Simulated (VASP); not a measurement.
# AcRuC2 (Amm2) in VASP: notebook

The runs below take AcRuC2 through single point, relaxation of shape and atoms at fixed volume, with PBEsol.

Everything below comes from runs of VASP 6.6.1. Logs are shortened: lines on timing, memory, paths and dates and some standing lists are left out, and cuts for length are marked.

**1. Starting point**

The structure is orthorhombic, space group Amm2 (No. 38). Conventional cell: a = 4.291 Å, b = 5.041 Å, c = 6.824 Å, α = 90.00°, β = 90.00°, γ = 90.00°. Around Ac (site symmetry mm2) lie 8 C at 3.03 to 3.11 Å and 6 Ru at 3.40 Å. Ru (site symmetry mm2) has 4 C at 2.12 to 2.34 Å as nearest neighbours. C (site symmetry m) has 1 C at 1.56 Å as nearest neighbours.

The cell comes from a database or a generator and needn't be the stable form of this composition.

**2. Single point, PBEsol**

INCAR

```
PREC = Accurate ; ENCUT = 520
EDIFF = 1E-6 ; ISMEAR = 0
SIGMA = 0.05 ; LREAL = F
LASPH = T ; NELM = 100
ALGO = Normal ; ISIF = 2
LWAVE = F ; LCHARG = F
GGA = PS ; NBANDS = 24
```

KPOINTS

```
Automatic mesh
0
Gamma
  4 6 6
```

POSCAR

```
AcRuC2
1.0
    4.2914582587      0.0000000000      0.0000000000
    0.0000000000      2.5206087734      3.4121246180
    0.0000000000     -2.5206087734      3.4121246180
Ac Ru C
1 1 2
Direct
    0.0000000000      0.0000000000      0.0000000000
    0.5000000000      0.3856000000      0.3856000000
    0.5000000000      0.5536000000      0.8636000000
    0.5000000000      0.8636000000      0.5536000000
```

Potentials or basis: VASP PAW PBE potentials, release 64 (Ac, Ru_pv, C).

Started as:

```console
$ cat potpaw_PBE.64/Ac/POTCAR potpaw_PBE.64/Ru_pv/POTCAR potpaw_PBE.64/C/POTCAR > POTCAR
$ mpirun -np 1 vasp_std > vasp.out
```

OUTCAR:

```text
PREC = Accurate
   ENCUT = 520
   EDIFF = 1E-6
   ISMEAR = 0
   LREAL = F
   LASPH = T
   NELM = 100
   ISIF = 2
   GGA = PS

 ion  position               nearest neighbor table
   1  0.000  0.000  0.000-   2 3.40   2 3.40   2 3.40   2 3.40   2 3.40   2 3.40
   2  0.500  0.386  0.386-   3 2.12   4 2.12   3 2.34   4 2.34   1 3.40   1 3.40   1 3.40   1 3.40
                             1 3.40   1 3.40
   3  0.500  0.554  0.864-   4 1.56   2 2.12   2 2.34
   4  0.500  0.864  0.554-   3 1.56   2 2.12   2 2.34

  LATTYP: Found a base centered orthorhombic cell.
 ALAT       =     5.0412175468
 B/A-ratio  =     1.3536906854
 C/A-ratio  =     0.8512741652

  Lattice vectors:

 A1 = (   0.0000000000,   2.5206087734,  -3.4121246180)
 A2 = (   0.0000000000,   2.5206087734,   3.4121246180)
 A3 = (   4.2914582587,   0.0000000000,   0.0000000000)

Analysis of symmetry for initial positions (statically):
=====================================================================
 Subroutine PRICEL returns:
 Original cell was already a primitive cell.

 Routine SETGRP: Setting up the symmetry group for a
 base centered orthorhombic supercell.

 Subroutine GETGRP returns: Found  4 space group operations
 (whereof  4 operations were pure point group operations)
 out of a pool of  8 trial point group operations.

The static configuration has the point symmetry C_2v.

Analysis of symmetry for dynamics (positions and initial velocities):
=====================================================================
 Subroutine PRICEL returns:
 Original cell was already a primitive cell.

 Routine SETGRP: Setting up the symmetry group for a
 base centered orthorhombic supercell.

 Subroutine GETGRP returns: Found  4 space group operations
 (whereof  4 operations were pure point group operations)
 out of a pool of  8 trial point group operations.

The dynamic configuration has the point symmetry C_2v.

 Subroutine INISYM returns: Found  4 space group operations
 (whereof  4 operations are pure point group operations),
 and found     1 'primitive' translations

----------------------------------------------------------------------------------------

                                     Primitive cell

  volume of cell :      73.8185

  direct lattice vectors                    reciprocal lattice vectors
     4.291458259  0.000000000  0.000000000     0.233021024  0.000000000  0.000000000
[... 86 lines left out ...]
   LSORBIT =      F    spin-orbit coupling
   LASPH  =      T    aspherical Exc in radial PAW
   ENCUT  =  520.0 eV  38.22 Ry    6.18 a.u.   7.98  7.89  7.89*2*pi/ulx,y,z
   NELM   =    100;   NELMIN=  2; NELMDL= -5     # of ELM steps
   EDIFF  = 0.1E-05   stopping-criterion for ELM
   LREAL  =      F    real-space projection
   EDIFFG = 0.1E-04   stopping-criterion for IOM
   NSW    =      0    number of steps for IOM
   IBRION =     -1    ionic relax: 0-MD 1-quasi-New 2-CG
   NFREE  =      0    steps in history (QN), initial steepest desc. (CG)
   ISIF   =      2    stress and relaxation
   ISYM   =      2    0-nonsym 1-usesym 2-fastsym
   POTIM  = 0.5000    time-step for ionic-motion
   TEBEG  =    0.0;   TEEND  =   0.0 temperature during run
   PSTRESS=    0.0 pullay stress
   NELECT =      33.0000    total number of electrons
   NUPDOWN=      -1.0000    fix difference up-down
   EMIN   =  10.00;   EMAX   =-10.00  energy-range for DOS
   EFERMI =   0.00;   METHOD = LEGACY
   ISMEAR =     0;   SIGMA  =   0.05  broadening in eV -4-tet -1-fermi 0-gaus
   EFERMI_NEDOS =   21; number of points for ismear=-14 and -15
   IALGO  =     38    algorithm
   IMIX   =      4    mixing-type and parameters
     AMIX     =   0.40;   BMIX     =  1.00
     AMIX_MAG =   1.60;   BMIX_MAG =  1.00
  volume/ion in A,a.u.               =      18.45       124.54
  Fermi-wavevector in a.u.,A,eV,Ry     =   1.251770  2.365502 21.319338  1.566927
  Thomas-Fermi vector in A             =   2.385701
   LORBIT       =      0    0 simple, 1 ext, 2 COOP (PROOUT), +10 PAW based schemes
   GGA     = PS    functional components
   LHFCALC =     F    Hartree Fock is set to
   AEXX    =    0.0000 exact exchange contribution
   IVDW    =     0    specifies the selected vdW correction
   LEPSILON=     F    determine dielectric tensor
   LRPA    =     F    only Hartree local field effects (RPA)
 non-spin polarized calculation
 Gauss-broadening in eV      SIGMA  =   0.05
  energy-cutoff  :      520.00
  volume of cell :       73.82
 maximum number of plane-waves:      2008
 NGX is ok and might be reduce to    32
   NGX = 15   NGY = 15   NGZ = 15

 number of electron      33.0000003 magnetization

 Free energy of the ion-electron system (eV)
  ---------------------------------------------------
  ext. energy  EPLUGINS =         0.00000000
  ---------------------------------------------------
  free energy    TOTEN  =       -33.16673105 eV

  energy without entropy =      -33.16309254  energy(sigma->0) =      -33.16491180

 E-fermi :   6.7971     XC(G=0): -10.9369

 val. band max:        6.7772175492   @ k =   0.0000   0.1667   0.1667
 cond. band min:       6.8226943662   @ k =   0.5000  -0.3333   0.1667
 fundamental gap:      0.0454768170
 Fermi energy:         6.7970679677

 k-point     1 :       0.0000    0.0000    0.0000
  band No.  band energies     occupation
      1     -35.6248      2.00000
      2     -35.6213      2.00000
      3     -35.2013      2.00000
      4     -28.1087      2.00000
      5      -7.8081      2.00000
      6      -7.7913      2.00000
[... 637 lines left out ...]
     23      11.9019      0.00000
     24      12.1599      0.00000

 [... further k-points ...]
[... 5 lines left out ...]
  --------------------------------------------------------------------------------------
  -------------------------------------------------------------------------------------
  Total       -4.0851506    -14.5417441    -10.9779762      0.0000000      0.0000000      0.0000000
  in kB      -88.6652500   -315.6180721   -238.2690595      0.0000000      0.0000000      0.0000000
  external PRESSURE =    -214.1841272 kB  Pullay stress =       0.0000000 kB

 VOLUME and BASIS-vectors are now :
 -----------------------------------------------------------------------------
  energy-cutoff  :      520.00
  volume of cell :       73.82
      direct lattice vectors                 reciprocal lattice vectors
     4.291458259  0.000000000  0.000000000     0.233021024  0.000000000  0.000000000
     0.000000000  2.520608773  3.412124618     0.000000000  0.198364778  0.146536266
     0.000000000 -2.520608773  3.412124618     0.000000000 -0.198364778  0.146536266

 POSITION                                       TOTAL-FORCE (eV/Angst)
 -----------------------------------------------------------------------------------
      0.00000      0.00000      0.00000         0.000000      0.000000      0.051032
      2.14573      0.00000      2.63143         0.000000      0.000000      0.379655
      2.14573     -0.78139      4.83566         0.000000      2.833694     -0.215344
      2.14573      0.78139      4.83566         0.000000     -2.833694     -0.215344
 -----------------------------------------------------------------------------------
    total drift:                                0.000000      0.000000      0.000354

  FREE ENERGIE OF THE ION-ELECTRON SYSTEM (eV)
  ---------------------------------------------------
  free  energy   TOTEN  =       -33.1667310517 eV

  energy  without entropy=      -33.1630925434  energy(sigma->0) =      -33.16491180
```

It took 22 s on 1 thread of Intel Xeon 6975P-C (Granite Rapids), shared host; peak memory 0.24 GiB.

What came out:

```yaml
Free_energy: -33.1667 eV
Pressure: -21.4 GPa
Largest_force: 2.842 eV/Å
Band_gap_on_the_k_mesh: none (metal or under the smearing width)
```

Forces on the atoms (eV/Å):
```
Ac   0.000  0.000  0.051
Ru   0.000  0.000  0.380
C    0.000  2.834 -0.215
C    0.000 -2.834 -0.215
```

Stress tensor (GPa, compression positive):
```
 -8.87   0.00   0.00
  0.00 -31.56   0.00
  0.00   0.00 -23.83
```

Caveat: the k mesh is coarse (spacing up to 0.37 Å⁻¹), so the values aren't converged; so large a pressure means that the cell lies far from this level's equilibrium, or that cutoff or potentials fall short; the potentials were made for another functional, which shifts forces and pressure; spin-orbit coupling is left out, which moves the levels of the heavy elements.

(Part 1 of 3 ends here.)
